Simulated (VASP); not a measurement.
OSZICAR of a VASP run on MnAs (NiAs type):

File OSZICAR:
```
       N       E                     dE             d eps       ncg     rms          rms(c)
DAV:   1     0.296761641369E+03    0.29676E+03   -0.17524E+04  3512   0.121E+03
DAV:   2    -0.487828948577E+01   -0.30164E+03   -0.29011E+03  3214   0.361E+02
DAV:   3    -0.216500113126E+02   -0.16772E+02   -0.16367E+02  3658   0.919E+01
DAV:   4    -0.220182250104E+02   -0.36821E+00   -0.36657E+00  3482   0.127E+01
DAV:   5    -0.220229826264E+02   -0.47576E-02   -0.47567E-02  3530   0.169E+00    0.151E+01
DAV:   6    -0.234381974788E+02   -0.14152E+01   -0.30855E+01  3284   0.576E+01    0.204E+01
DAV:   7    -0.234011600238E+02    0.37037E-01   -0.39134E+00  3298   0.209E+01    0.834E+00
DAV:   8    -0.233529527804E+02    0.48207E-01   -0.53151E-01  3654   0.727E+00    0.433E+00
DAV:   9    -0.233518975978E+02    0.10552E-02   -0.11385E-01  3566   0.269E+00    0.105E+00
DAV:  10    -0.233518467855E+02    0.50812E-04   -0.43738E-02  3418   0.199E+00    0.196E-01
DAV:  11    -0.233528042993E+02   -0.95751E-03   -0.27782E-03  3260   0.372E-01    0.978E-02
DAV:  12    -0.233527612401E+02    0.43059E-04   -0.13669E-04  3626   0.120E-01    0.414E-02
DAV:  13    -0.233527552014E+02    0.60387E-05   -0.12593E-04  3350   0.526E-02    0.193E-02
DAV:  14    -0.233527584704E+02   -0.32690E-05   -0.11614E-05  3298   0.241E-02    0.119E-02
DAV:  15    -0.233527569098E+02    0.15606E-05   -0.40830E-06  3300   0.109E-02    0.402E-03
DAV:  16    -0.233527568667E+02    0.43108E-07   -0.10818E-06  2114   0.600E-03
   1 F= -.23352757E+02 E0= -.23352277E+02  d E =-.144001E-02  mag=     8.0559
```

**Question.** Which electronic solver shows in the log?

**Answer.** It is blocked Davidson (ALGO = Normal, or the opening steps of other solvers). The INCAR had ALGO = Normal.

**Question.** How was spin treated?

**Answer.** Collinear spin (ISPIN = 2): the summary line carries one mag value, 8.06 μB in the cell.

**Question.** Can the final energy be trusted as converged?

**Answer.** Self-consistency was reached. It stopped with EDIFF = 1E-6, NELM = 100 (PBE GGA + U (Dudarev), plane waves, VASP's PBE PAW potentials (set 64)). The moments were started parallel, and other spin orders were not tried in this run.

The compound is MnAs in the NiAs type structure. The cell was not relaxed at this level. The run is one of a series of settings (LDAU = .TRUE., LDAUJ = 0 0, LDAUL = 2 -1, LDAUTYPE = 2, LDAUU = 5.0 0, LMAXMIX = 2 against the base run), some of them coarse on purpose.
